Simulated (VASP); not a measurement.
# BeSnTe2 with PBE: from relaxation to properties, part 3 of 6

Aim: relax BeSnTe2, then compute properties on the relaxed cell. The cell is invented: it takes the structure of COD entry 1537798, SnS (space group 225 there), with some of its atoms replaced by other elements, volume scaled by an estimate. It may not be a known or stable phase.

VASP 6.6.1, plane waves and PAW; the level of theory is named at each step.

So far. Step 3 (Full relaxation (PBE)): It ends with forces that vanish by symmetry and a pressure of -0.03 GPa. Step 4 (Single point with fields (PBE)): In this run the pressure is -0.02 GPa, small enough to go on.

### Step 5. Band structure (PBE)

Level of this step: PBE; plane waves and PAW (Te, Sn_d, Be); invented cell (VASP).

The mesh alone shows little of the dispersion and can miss band extrema, so KPOINTS_OPT adds a path through the symmetry points after the self-consistent cycle.

File INCAR:

```
SYSTEM = BeSnTe2
PREC = Accurate
ENCUT = 400
EDIFF = 1E-06
NELM = 100
ISMEAR = -1
SIGMA = 0.05
LREAL = .FALSE.
ALGO = Normal
GGA = PE
NBANDS = 28
LORBIT = 11
LWAVE = .FALSE.
LCHARG = .FALSE.
KPAR = 2
```

File POSCAR:

```
BeSnTe2
1.0
    4.2428886305      0.0000000000      0.0000000000
    0.0000000000      4.2428886305      0.0000000000
    0.0000000000      0.0000000000      5.9527722582
Te Sn Be
2 1 1
Direct
    0.5000000000      0.5000000000      0.5000000000
    0.0000000000      0.0000000000      0.0000000000
    0.0000000000      0.0000000000      0.5000000000
    0.5000000000      0.5000000000      0.0000000000
```

File KPOINTS:

```
Automatic mesh
0
Gamma
5 5 4
0 0 0
```

File KPOINTS_OPT:

```
Line mode
16
Line-mode
Reciprocal
  0.00000000   0.00000000   0.00000000 GAMMA
  0.00000000   0.50000000   0.00000000 X

  0.00000000   0.50000000   0.00000000 X
  0.50000000   0.50000000   0.00000000 M

  0.50000000   0.50000000   0.00000000 M
  0.00000000   0.00000000   0.00000000 GAMMA

  0.00000000   0.00000000   0.00000000 GAMMA
  0.00000000   0.00000000   0.50000000 Z

  0.00000000   0.00000000   0.50000000 Z
  0.00000000   0.50000000   0.50000000 R

  0.00000000   0.50000000   0.50000000 R
  0.50000000   0.50000000   0.50000000 A

  0.50000000   0.50000000   0.50000000 A
  0.00000000   0.00000000   0.50000000 Z

  0.00000000   0.50000000   0.00000000 X
  0.00000000   0.50000000   0.50000000 R

  0.50000000   0.50000000   0.00000000 M
  0.50000000   0.50000000   0.50000000 A
```

Potentials, in the order of the species: Te, Sn_d and Be (PBE family, release 64).

The run is started by

```sh
$ mpirun -np 2 vasp_std
```

What it wrote:

```text
[... set-up lines as in an earlier step ...]
 entering main loop
       N       E                     dE             d eps       ncg     rms          rms(c)
DAV:   1     0.167749156940E+03    0.16775E+03   -0.99903E+03  1024   0.849E+02
DAV:   2     0.648224277835E+01   -0.16127E+03   -0.15097E+03  1052   0.246E+02
DAV:   3    -0.126492769645E+02   -0.19132E+02   -0.18730E+02  1264   0.781E+01
DAV:   4    -0.133269319240E+02   -0.67765E+00   -0.67624E+00  1188   0.155E+01
DAV:   5    -0.133479908508E+02   -0.21059E-01   -0.21058E-01  1420   0.288E+00    0.679E+00
DAV:   6    -0.132917581155E+02    0.56233E-01   -0.89537E-02  1288   0.175E+00    0.436E+00
DAV:   7    -0.132978667883E+02   -0.61087E-02   -0.57544E-02  1364   0.128E+00    0.582E-01
DAV:   8    -0.132971316076E+02    0.73518E-03   -0.60834E-03  1296   0.531E-01    0.273E-01
DAV:   9    -0.132971761193E+02   -0.44512E-04   -0.10167E-03  1312   0.162E-01    0.121E-01
DAV:  10    -0.132972741316E+02   -0.98012E-04   -0.91431E-05  1140   0.427E-02    0.305E-02
DAV:  11    -0.132972857682E+02   -0.11637E-04   -0.10318E-05  1216   0.172E-02    0.119E-02
DAV:  12    -0.132972881406E+02   -0.23724E-05   -0.45037E-06  1128   0.965E-03    0.474E-03
DAV:  13    -0.132972879298E+02    0.21087E-06   -0.21781E-07   792   0.202E-03
   1 F= -.13297288E+02 E0= -.13291907E+02  d E =-.107610E-01
 Start KPOINTS_OPT (optional k-point list driver)
k-point batch [1-18\144]
       N       E                     dE             ncg
DAV:   1     0.107358136737E+04   -0.45635E+04     1032
DAV:   2    -0.195115983283E+04   -0.30247E+04     1060
DAV:   3    -0.232363255598E+04   -0.37247E+03     1272
DAV:   4    -0.233738374189E+04   -0.13751E+02     1188
DAV:   5    -0.233778855704E+04   -0.40482E+00     1344
DAV:   6    -0.233779536270E+04   -0.68057E-02     1200
DAV:   7    -0.233779584274E+04   -0.48004E-03     1444
DAV:   8    -0.233779584541E+04   -0.26733E-05     1012
DAV:   9    -0.233779584547E+04   -0.60300E-07      700
[...]
k-point batch [127-144\144]
       N       E                     dE             ncg
DAV:   1     0.740847641380E+03   -0.13742E+05     1024
DAV:   2    -0.216328950984E+04   -0.29041E+04     1024
DAV:   3    -0.250097277455E+04   -0.33768E+03     1316
DAV:   4    -0.251255976274E+04   -0.11587E+02     1264
DAV:   5    -0.251293068249E+04   -0.37092E+00     1420
DAV:   6    -0.251293817732E+04   -0.74948E-02     1292
DAV:   7    -0.251293851502E+04   -0.33770E-03     1484
DAV:   8    -0.251293852060E+04   -0.55855E-05     1100
DAV:   9    -0.251293852077E+04   -0.17072E-06      860
```

Run time: 1.7 min. Hardware: 2 MPI ranks of Intel Xeon Platinum 8375C at 2.90GHz (Ice Lake), shared host; peak memory 0.41 GiB.

OUTCAR, selected parts (step 5):

```text
   k-points           NKPTS =     18   k-points in BZ     NKDIM =     18   number of bands    NBANDS=     28

   NELECT =      28.0000    total number of electrons

 E-fermi :   6.3324

 k-point     1 :       0.0000    0.0000    0.0000
  band No.  band energies     occupation
    ...
     11       2.9186      2.00000
     12       4.9516      2.00000
     13       5.1721      2.00000
     14       5.1721      2.00000
     15       5.9204      1.99947
     16       9.0104      0.00000
     17      10.8211      0.00000
     18      10.8211      0.00000
     19      11.0404      0.00000
     20      12.0059      0.00000
    ...

  Total       -0.0114298     -0.0114298     -0.0130966      0.0000000      0.0000000      0.0000000
  in kB       -0.1708854     -0.1708854     -0.1958070      0.0000000      0.0000000      0.0000000
  external PRESSURE =      -0.1791926 kB  Pullay stress =       0.0000000 kB

  FREE ENERGIE OF THE ION-ELECTRON SYSTEM (eV)
  ---------------------------------------------------
  free  energy   TOTEN  =       -13.2972879298 eV

  energy  without entropy=      -13.2865269329  energy(sigma->0) =      -13.29190743

[... 11 parts as in an earlier step ...]

[... 6 further parts left out ...]
```

Spin-orbit coupling is off here; with elements this heavy it splits and shifts levels by tenths of an eV or more.

This step gave:

```
bands    : 28
pressure : -0.01792 GPa
```

Electronic bands along the path, in eV, zero at the Fermi level; # counts the bands kept:

| point | #4 | #5 | #6 | #7 | #8 | #9 | #10 | #11 |
| --- | --- | --- | --- | --- | --- | --- | --- | --- |
| Γ | -3.41 | -1.38 | -1.16 | -1.16 | -0.41 | 2.68 | 4.49 | 4.49 |
| 0.53 of the way | -2.79 | -2.19 | -1.53 | -0.86 | 1.57 | 2.33 | 2.45 | 4.20 |
| X | -3.24 | -1.59 | -1.28 | 0.00 | 0.49 | 1.57 | 2.63 | 2.94 |
| 0.47 of the way | -3.55 | -3.28 | -3.05 | -1.41 | 0.30 | 3.48 | 3.60 | 4.00 |
| M | -3.76 | -2.94 | -2.94 | -2.78 | -1.41 | 2.80 | 2.80 | 6.22 |
| 0.47 of the way | -3.51 | -2.47 | -2.28 | -1.29 | 1.05 | 2.11 | 3.59 | 4.16 |
| Γ | -3.41 | -1.38 | -1.16 | -1.16 | -0.41 | 2.68 | 4.49 | 4.49 |
| 0.47 of the way | -3.28 | -1.99 | -1.44 | -1.44 | 0.92 | 2.85 | 2.85 | 4.54 |
| Z | -3.04 | -1.84 | -1.84 | -0.93 | -0.06 | 3.23 | 3.71 | 3.88 |
| 0.47 of the way | -2.22 | -1.64 | -1.50 | -0.36 | 0.69 | 2.64 | 2.71 | 2.82 |
| R | -1.38 | -0.94 | -0.88 | 0.66 | 0.69 | 0.88 | 1.34 | 1.87 |
| 0.53 of the way | -3.57 | -2.85 | -2.08 | -0.02 | 1.23 | 1.50 | 2.25 | 4.20 |
| A | -3.78 | -3.78 | -3.74 | 0.15 | 1.59 | 1.62 | 2.61 | 5.80 |
| 0.47 of the way | -3.10 | -1.84 | -1.22 | -0.15 | 0.86 | 2.14 | 2.24 | 2.78 |
| Z | -3.04 | -1.84 | -1.84 | -0.93 | -0.06 | 3.23 | 3.71 | 3.88 |
| jump to X | -3.24 | -1.59 | -1.28 | 0.00 | 0.49 | 1.57 | 2.63 | 2.94 |
| 0.47 of the way | -2.20 | -1.54 | -1.13 | 0.18 | 0.61 | 1.19 | 2.34 | 2.38 |
| R | -1.38 | -0.94 | -0.88 | 0.66 | 0.69 | 0.88 | 1.34 | 1.87 |
| jump to M | -3.76 | -2.94 | -2.94 | -2.78 | -1.41 | 2.80 | 2.80 | 6.22 |
| 0.53 of the way | -3.43 | -3.39 | -3.39 | -1.99 | -0.05 | 3.84 | 3.84 | 4.10 |
| A | -3.78 | -3.78 | -3.74 | 0.15 | 1.59 | 1.62 | 2.61 | 5.80 |

Of the projections kept (Te, Sn, Be), the largest for each band there; the rest of the weight can lie on other orbitals:

| point | #4 | #5 | #6 | #7 | #8 | #9 | #10 | #11 |
| --- | --- | --- | --- | --- | --- | --- | --- | --- |
| Γ | Te 0.67 | Te 0.81 | Te 0.84 | Te 0.84 | Be 0.59 | Te 0.56 | Sn 0.45 | Sn 0.45 |
| X | Te 0.81 | Te 0.89 | Te 0.81 | Te 0.49 | Sn 0.60 | Sn 0.69 | Be 0.79 | Be 0.45 |
| M | Te 0.62 | Te 0.78 | Te 0.78 | Te 0.83 | Be 0.85 | Te 0.61 | Te 0.61 | Te 0.38 |
| Γ | Te 0.67 | Te 0.81 | Te 0.84 | Te 0.84 | Be 0.59 | Te 0.56 | Sn 0.45 | Sn 0.45 |
| Z | Te 0.67 | Te 0.83 | Te 0.83 | Te 0.54 | Sn 0.48 | Sn 0.52 | Be 0.49 | Te 0.53 |
| R | Te 0.90 | Te 1.00 | Te 0.99 | Sn 0.67 | Sn 0.89 | Sn 0.76 | Sn 0.54 | Be 0.65 |

There is no gap at this level.

### Step 6. Total and projected DOS (PBE)

Here the states are counted by energy and projected on the atoms. The mesh is finer than in the run before.

INCAR, as its differences from that of step 5:

```diff
@@ -5,3 +5,3 @@
 NELM = 100
-ISMEAR = -1
+ISMEAR = -5
 SIGMA = 0.05
@@ -15 +15,2 @@
 KPAR = 2
+NEDOS = 2001
```

POSCAR is that of step 5.

File KPOINTS:

```
Automatic mesh
0
Gamma
8 8 6
0 0 0
```

The run is started by

```sh
$ mpirun -np 2 vasp_std
```

What it wrote:

```text
[... set-up lines as in an earlier step ...]
 entering main loop
       N       E                     dE             d eps       ncg     rms          rms(c)
DAV:   1     0.173470773683E+03    0.17347E+03   -0.10051E+04  3460   0.856E+02
DAV:   2     0.777505961075E+01   -0.16570E+03   -0.15482E+03  3556   0.255E+02
DAV:   3    -0.126061014417E+02   -0.20381E+02   -0.19975E+02  4228   0.804E+01
DAV:   4    -0.133407408916E+02   -0.73464E+00   -0.73343E+00  3996   0.163E+01
DAV:   5    -0.133630769323E+02   -0.22336E-01   -0.22349E-01  4716   0.300E+00    0.662E+00
DAV:   6    -0.133114345471E+02    0.51642E-01   -0.10110E-01  4204   0.161E+00    0.421E+00
DAV:   7    -0.133232274222E+02   -0.11793E-01   -0.60448E-02  4336   0.117E+00    0.621E-01
DAV:   8    -0.133193742551E+02    0.38532E-02   -0.81106E-03  3980   0.493E-01    0.247E-01
DAV:   9    -0.133201319794E+02   -0.75772E-03   -0.79650E-04  3980   0.126E-01    0.414E-02
DAV:  10    -0.133198314588E+02    0.30052E-03   -0.65319E-05  4084   0.315E-02    0.255E-02
DAV:  11    -0.133198391889E+02   -0.77302E-05   -0.12110E-05  4008   0.191E-02    0.107E-02
DAV:  12    -0.133198428586E+02   -0.36697E-05   -0.34169E-06  3832   0.988E-03    0.399E-03
DAV:  13    -0.133198317033E+02    0.11155E-04   -0.27203E-07  2392   0.263E-03    0.118E-03
DAV:  14    -0.133198303866E+02    0.13167E-05   -0.10775E-07  2184   0.170E-03    0.139E-03
DAV:  15    -0.133198315871E+02   -0.12005E-05   -0.14575E-08  2180   0.776E-04    0.287E-04
DAV:  16    -0.133198318354E+02   -0.24838E-06   -0.44855E-09  2112   0.404E-04
   1 F= -.13319832E+02 E0= -.13319832E+02  d E =0.000000E+00
 -----------------------------------------------------------------------------
|                                                                             |
|           W    W    AA    RRRRR   N    N  II  N    N   GGGG   !!!           |
|           W    W   A  A   R    R  NN   N  II  NN   N  G    G  !!!           |
|           W    W  A    A  R    R  N N  N  II  N N  N  G       !!!           |
|           W WW W  AAAAAA  RRRRR   N  N N  II  N  N N  G  GGG   !            |
|           WW  WW  A    A  R   R   N   NN  II  N   NN  G    G                |
|           W    W  A    A  R    R  N    N  II  N    N   GGGG   !!!           |
|                                                                             |
|     Tetrahedron method does not include variations of the Fermi             |
|     occupations, so forces and stress will be inaccurate. We suggest        |
|     using a different smearing scheme ISMEAR = 1 or 2 for metals in         |
|     relaxations.                                                            |
|                                                                             |
 -----------------------------------------------------------------------------
```

The job ended after 59 s (2 MPI ranks; peak memory 0.48 GiB).

OUTCAR, selected parts (step 6):

```text
   k-points           NKPTS =     60   k-points in BZ     NKDIM =     60   number of bands    NBANDS=     28

   NELECT =      28.0000    total number of electrons

 E-fermi :   6.3098

 k-point     1 :       0.0000    0.0000    0.0000
  band No.  band energies     occupation
    ...
     11       2.9326      2.00000
     12       4.9509      2.00000
     13       5.1633      2.00000
     14       5.1633      2.00000
     15       5.8654      0.67610
     16       9.0235      0.00000
     17      10.8167      0.00000
     18      10.8167      0.00000
     19      11.0247      0.00000
     20      12.0131      0.00000
    ...

  Total        0.0042666      0.0042666      0.0191646      0.0000000      0.0000000      0.0000000
  in kB        0.0637903      0.0637903      0.2865287      0.0000000      0.0000000      0.0000000
  external PRESSURE =       0.1380365 kB  Pullay stress =       0.0000000 kB

  FREE ENERGIE OF THE ION-ELECTRON SYSTEM (eV)
  ---------------------------------------------------
  free  energy   TOTEN  =       -13.3198318354 eV

  energy  without entropy=      -13.3198318354  energy(sigma->0) =      -13.31983184

[... 7 parts as in an earlier step ...]

[... 10 further parts left out ...]
```

With tetrahedra the forces and stress of a metal are not exact derivatives of the energy.

Numbers from this step:

- SCF cycles: 16
- irreducible k-points: 60
- free energy (TOTEN): -13.32 eV
- Fermi energy: 6.310 eV
- pressure: 0.01380 GPa
- DOS at the Fermi level: 1.077 states/eV/cell

The density of states has structure finer than the step of the table below, so its rows give means over 0.5 eV, whole bins alone (the curve runs from -12.0 to 4.62 eV). Peaks (eV: height): total -10.84: 5.99, -2.99: 3.33, -1.51: 3.85, 4.37: 3.49; Te p -4.64: 0.759, -2.88: 1.03, -1.88: 1.19, -1.51: 1.43; Sn p -2.99: 0.272, 1.09: 0.572, 2.29: 0.466, 4.17: 0.378; Be p -1.92: 0.106, 1.06: 0.131, 2.29: 0.461, 4.37: 0.352; Be s -4.56: 0.170, 1.00: 0.327, 2.29: 0.085, 4.30: 0.103.

States under -12.0 eV and over 4.6 eV are left out. Density of states against energy, zero at the Fermi level; means over each step; values in states/eV/cell:

| energy (eV) | total | Te p | Sn p | Be p | Be s | Sn s | Te s |
| --- | --- | --- | --- | --- | --- | --- | --- |
| -11.5 | 1.71 | 0.00548 | 0.0315 | 0.00304 | 0.00579 | 0.0496 | 1.02 |
| -11.0 | 4.36 | 0.00737 | 0.0497 | 0.0120 | 0.00866 | 0.0589 | 2.81 |
| -10.5 | 0.103 | 4.5e-5 | 7.6e-4 | 1.5e-4 | 2.5e-4 | 3.4e-4 | 0.0693 |
| -10.0 | 0 | 0 | 0 | 0 | 0 | 0 | 0 |
| -9.5 | 0 | 0 | 0 | 0 | 0 | 0 | 0 |
| -9.0 | 0 | 0 | 0 | 0 | 0 | 0 | 0 |
| -8.5 | 0.0919 | 0.0105 | 5.1e-4 | 0 | 1.9e-5 | 0.0410 | 0.00270 |
| -8.0 | 0.634 | 0.0691 | 0.00571 | 9.8e-5 | 4.5e-4 | 0.280 | 0.0318 |
| -7.5 | 1.27 | 0.129 | 0.0141 | 3.0e-4 | 0.00215 | 0.557 | 0.0928 |
| -7.0 | 1.12 | 0.110 | 0.0167 | 3.0e-4 | 0.00441 | 0.479 | 0.109 |
| -6.5 | 0.590 | 0.0569 | 0.0109 | 1.2e-4 | 0.00393 | 0.245 | 0.0665 |
| -6.0 | 0.252 | 0.0267 | 0.00635 | 2.7e-4 | 0.00269 | 0.0948 | 0.0322 |
| -5.5 | 0.181 | 0.0380 | 0.0104 | 0.00134 | 0.0101 | 0.0138 | 0.00498 |
| -5.0 | 1.84 | 0.440 | 0.118 | 0.0195 | 0.113 | 0.0182 | 0.0271 |
| -4.5 | 2.57 | 0.628 | 0.167 | 0.0341 | 0.135 | 0.0486 | 0.0635 |
| -4.0 | 1.86 | 0.493 | 0.168 | 0.0209 | 0.0689 | 0.0287 | 0.0451 |
| -3.5 | 2.21 | 0.629 | 0.211 | 0.0327 | 0.0657 | 0.0269 | 0.0288 |
| -3.0 | 3.02 | 0.925 | 0.241 | 0.0747 | 0.0595 | 0.0468 | 0.0376 |
| -2.5 | 2.64 | 0.884 | 0.159 | 0.0873 | 0.0239 | 0.0345 | 0.0198 |
| -2.0 | 2.88 | 1.03 | 0.145 | 0.0922 | 0.0318 | 0.0469 | 0.0203 |
| -1.5 | 2.90 | 1.11 | 0.134 | 0.0778 | 0.0242 | 0.0792 | 0.0246 |
| -1.0 | 1.79 | 0.673 | 0.0833 | 0.0414 | 0.0245 | 0.0895 | 0.0151 |
| -0.5 | 1.58 | 0.437 | 0.114 | 0.0353 | 0.0471 | 0.184 | 0.0238 |
| 0.0 | 0.994 | 0.223 | 0.0724 | 0.0300 | 0.0556 | 0.114 | 0.0175 |
| 0.5 | 0.711 | 0.0902 | 0.0445 | 0.0425 | 0.116 | 0.0116 | 0.0204 |
| 1.0 | 2.38 | 0.253 | 0.391 | 0.106 | 0.268 | 0.0299 | 0.0767 |
| 1.5 | 1.21 | 0.116 | 0.240 | 0.0714 | 0.0755 | 0.0205 | 0.0504 |
| 2.0 | 2.06 | 0.169 | 0.355 | 0.231 | 0.0564 | 0.0218 | 0.0961 |
| 2.5 | 2.75 | 0.262 | 0.371 | 0.369 | 0.0585 | 0.0343 | 0.106 |
| 3.0 | 2.61 | 0.295 | 0.282 | 0.314 | 0.0409 | 0.0448 | 0.0714 |
| 3.5 | 2.82 | 0.361 | 0.255 | 0.302 | 0.0538 | 0.0443 | 0.0565 |
| 4.0 | 3.08 | 0.496 | 0.334 | 0.323 | 0.0857 | 0.0448 | 0.0473 |

The finer mesh and the other smearing move the Fermi level by -0.02 eV from the 5×5×4 run, a small shift, which tests the Fermi level alone. Of the states within 0.3 eV of the Fermi level, the largest shares in the PAW spheres are Te p 22 %, Sn s 11 % and Sn p 7 %. The rest lies in smaller channels or between the spheres.

### Step 7. Volume scan with PBE, volume scale 0.94

An equation of state needs energies on both sides of the minimum, all on one mesh and cutoff.

File INCAR:

```
SYSTEM = BeSnTe2
PREC = Accurate
ENCUT = 400
EDIFF = 1E-06
NELM = 100
ISMEAR = -1
SIGMA = 0.05
LREAL = .FALSE.
ALGO = Normal
GGA = PE
NBANDS = 20
LORBIT = 11
LWAVE = .FALSE.
LCHARG = .FALSE.
KPAR = 2
ISIF = 2
```

File POSCAR:

```
BeSnTe2
1.0
    4.1562747633      0.0000000000      0.0000000000
    0.0000000000      4.1562747633      0.0000000000
    0.0000000000      0.0000000000      5.8312530125
Te Sn Be
2 1 1
Direct
    0.5000000000      0.5000000000      0.5000000000
    0.0000000000      0.0000000000      0.0000000000
    0.0000000000      0.0000000000      0.5000000000
    0.5000000000      0.5000000000      0.0000000000
```

File KPOINTS:

```
Automatic mesh
0
Gamma
5 5 4
0 0 0
```

The run is started by

```sh
$ mpirun -np 2 vasp_std
```

What it wrote:

```text
[... set-up lines as in an earlier step ...]
 entering main loop
       N       E                     dE             d eps       ncg     rms          rms(c)
DAV:   1     0.170026620397E+03    0.17003E+03   -0.10794E+04   732   0.122E+03
DAV:   2     0.483075293407E+01   -0.16520E+03   -0.15914E+03   772   0.314E+02
DAV:   3    -0.125978858966E+02   -0.17429E+02   -0.16774E+02   912   0.971E+01
DAV:   4    -0.132415249728E+02   -0.64364E+00   -0.63841E+00   892   0.195E+01
DAV:   5    -0.132605412977E+02   -0.19016E-01   -0.19008E-01  1060   0.353E+00    0.778E+00
DAV:   6    -0.132264379630E+02    0.34103E-01   -0.84900E-02   976   0.230E+00    0.496E+00
DAV:   7    -0.132321926997E+02   -0.57547E-02   -0.68710E-02   940   0.182E+00    0.248E-01
DAV:   8    -0.132302573927E+02    0.19353E-02   -0.99429E-03   860   0.873E-01    0.279E-01
DAV:   9    -0.132303891879E+02   -0.13180E-03   -0.88714E-04   852   0.170E-01    0.926E-02
DAV:  10    -0.132304662249E+02   -0.77037E-04   -0.53728E-05   852   0.444E-02    0.261E-02
DAV:  11    -0.132304800144E+02   -0.13789E-04   -0.18707E-05   828   0.297E-02    0.227E-02
DAV:  12    -0.132304797077E+02    0.30672E-06   -0.17474E-06   708   0.107E-02
   1 F= -.13230480E+02 E0= -.13225935E+02  d E =-.908842E-02
```

Elapsed: 13 s, on 2 MPI ranks; peak memory 0.35 GiB; 26 s of CPU time.

Parts of OUTCAR (step 7):

```text
   ENCUT  =  400.0 eV  29.40 Ry    5.42 a.u.   6.78  6.78  9.51*2*pi/ulx,y,z

   NELECT =      28.0000    total number of electrons

 E-fermi :   7.1157

 k-point     1 :       0.0000    0.0000    0.0000
  band No.  band energies     occupation
    ...
     11       3.3977      2.00000
     12       5.6072      2.00000
     13       5.8419      2.00000
     14       5.8419      2.00000
     15       6.9074      1.96947
     16       9.5381      0.00000
     17      11.7272      0.00000
     18      11.7272      0.00000
     19      11.9537      0.00000
     20      12.6934      0.00000

  Total        2.2126532      2.2126532      2.1409931      0.0000000      0.0000000      0.0000000
  in kB       35.1927778     35.1927778     34.0530062      0.0000000      0.0000000      0.0000000
  external PRESSURE =      34.8128540 kB  Pullay stress =       0.0000000 kB

 POSITION                                       TOTAL-FORCE (eV/Angst)
 -----------------------------------------------------------------------------------
      2.07814      2.07814      2.91563         0.000000      0.000000      0.000000
      0.00000      0.00000      0.00000         0.000000      0.000000      0.000000
      0.00000      0.00000      2.91563         0.000000      0.000000      0.000000
      2.07814      2.07814      0.00000         0.000000      0.000000      0.000000
 -----------------------------------------------------------------------------------
    total drift:                               -0.000000      0.000000      0.000000

  FREE ENERGIE OF THE ION-ELECTRON SYSTEM (eV)
  ---------------------------------------------------
  free  energy   TOTEN  =       -13.2304797077 eV

  energy  without entropy=      -13.2213912827  energy(sigma->0) =      -13.22593550

[... 4 parts as in an earlier step ...]

[... 12 further parts left out ...]
```

The scan keeps the cell's shape and the fractional positions fixed.

Numbers from this step:

```
SCF cycles              : 12
bands                   : 20
irreducible k-points    : 18
free energy (TOTEN)     : -13.23 eV
energy at zero smearing : -13.23 eV
Fermi energy            : 7.116 eV
pressure                : 3.481 GPa
```

The pressure here is 3.48 GPa.

[end of part 3 of 6]

[Lines on the potential files, build, host, timing and source positions are cut from VASP's logs without a mark.]

[Logs are printed without paths, hosts, clocks, repeated set-up lines and the standing remarks that a program may print on its own settings, such as how far it seeks lower states.]

[Hosts, paths, dates, database ids (printed as entryN), source tags and the programs' standing remarks are cut or masked in the printed files.]

[A measured line is paired with the nearest computed mode of its activity, which favours agreement.]

[In band tables of VASP the shares of atoms and orbitals are scaled to a sum of 1 inside the atoms' spheres.]
